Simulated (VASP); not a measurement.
A run of VASP 6.6.1 is set up as follows.

The input INCAR:

```
PREC = Accurate ; ENCUT = 520
EDIFF = 1E-7 ; ISMEAR = 0
SIGMA = 0.1 ; LREAL = False
LASPH = True ; NELM = 100
ALGO = Normal ; ISIF = 2
LWAVE = False ; LCHARG = True
GGA = PE ; LELF = True
LVHAR = True ; NBANDS = 39
```

File KPOINTS:

```
regular mesh
0
Gamma
  4 4 2
```

The input POSCAR:

```
HfGeTe
1.0
    3.8324070000     -0.0211480000      0.0097230000
   -0.0211480000      3.7801550000     -0.0083550000
    0.0213550000     -0.0183500000      8.2773640000
Hf Te Ge
2 2 2
Direct
    0.0468864766      0.5324157618      0.2126184684
    0.4929604565      0.9906694050      0.7500151000
    0.0017558129      0.5014241384      0.6064213591
    0.4723700708      0.0437358611      0.4006349798
   -0.0335142745      0.0621131230      0.9796726125
    0.5467912344      0.5171702087      0.0021803446
```

Potentials or basis: VASP PAW PBE potentials, release 64 (Hf_pv, Te, Ge_d).

The run is started by

```console
$ cat potpaw_PBE.64/Hf_pv/POTCAR potpaw_PBE.64/Te/POTCAR potpaw_PBE.64/Ge_d/POTCAR > POTCAR
$ mpirun -np 1 vasp_std > vasp.out
```

(1) Predict the pressure.

(2) Estimate the largest force.

(3) Estimate the band gap on the k mesh.

## Answers

(1) 13.5 GPa.

(2) 4.272 eV/Å.

(3) 0.19 eV (least direct gap 0.39 eV).

Caveat: the cell stands under pressure; spin-orbit coupling is left out, which moves the levels of the heavy elements; forces of over 1 eV/Å act on the atoms, so gaps and moduli don't describe the material at rest.

Timing: the PBE single point behind this (6 atoms in its input) needed 61 s (wall time) on one MPI rank of Intel Xeon 6975P-C (Granite Rapids). The host was shared with other jobs, which can slow a run.
